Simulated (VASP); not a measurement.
Set up this calculation in VASP 6.6.1, as the native input.

- Task: single point
- Functional: RPBE
- Potentials or basis: VASP PAW PBE potentials, release 64 (C, Cl, O, Pb_d)
- Cutoff: 600 eV
- k mesh: 4 × 5 × 2, shifted
- Occupations: gaussian, width 0.0495 eV
- Spin: no spin polarisation
- Dipole correction: no
- Further INCAR settings: ALGO = Normal; EDIFF = 1e-06; NBANDS = 48

The structure of PbCClO2 lies in POSCAR:

```
PbCClO2
1.0
    3.1639570000      3.0883550000      0.0487050000
    2.8790380000     -2.8000530000     -0.0269710000
    0.8395230000     -0.0792350000     -9.8049540000
C Cl O Pb
2 2 4 2
Direct
    0.6299470000      0.3887380000      0.5044400000
    0.3759320000      0.6358290000      0.4999600000
    0.2773950000      0.2894090000      0.8843180000
    0.7315860000      0.7203310000      0.1176860000
    0.7920030000      0.3323670000      0.6154450000
    0.6811600000      0.2126620000      0.3935450000
    0.2142220000      0.6744660000      0.3894420000
    0.3230920000      0.7898290000      0.6207360000
    0.7727500000      0.7687400000      0.7807930000
    0.2495980000      0.2100850000      0.2224820000
```

One way to write it, as run:

INCAR

```
PREC = Accurate ; ENCUT = 600
EDIFF = 1E-6 ; ISMEAR = 0
SIGMA = 0.0495 ; LREAL = F
LASPH = T ; NELM = 120
ALGO = Normal ; ISIF = 2
LWAVE = F ; LCHARG = F
GGA = RP ; NBANDS = 48
GGA_COMPAT = F
```

KPOINTS

```
Automatic mesh
0
Gamma
  4 5 2
  0 0.5 0
```

Potentials or basis: VASP PAW PBE potentials, release 64 (C, Cl, O, Pb_d).

The run is started by

```console
$ cat potpaw_PBE.64/C/POTCAR potpaw_PBE.64/Cl/POTCAR potpaw_PBE.64/O/POTCAR potpaw_PBE.64/Pb_d/POTCAR > POTCAR
$ mpirun -np 1 vasp_std > vasp.out
```

It gave:

```
Pressure               : -3.4 GPa
Largest force          : 4.693 eV/Å
Band gap on the k mesh : 2.26 eV (least direct gap 2.33 eV)
```

Caveat: the stress differs along the axes, from -11 to 1 GPa; the PAW data sets were made with another functional, which shifts forces and pressure a little; spin-orbit coupling is left out, which moves the levels of the heavy elements; a shifted mesh leaves out Γ, where band edges can lie.

It took 7.4 min on 1 thread of Intel Xeon 8481C, with other jobs on the host, peak memory 0.41 GiB.
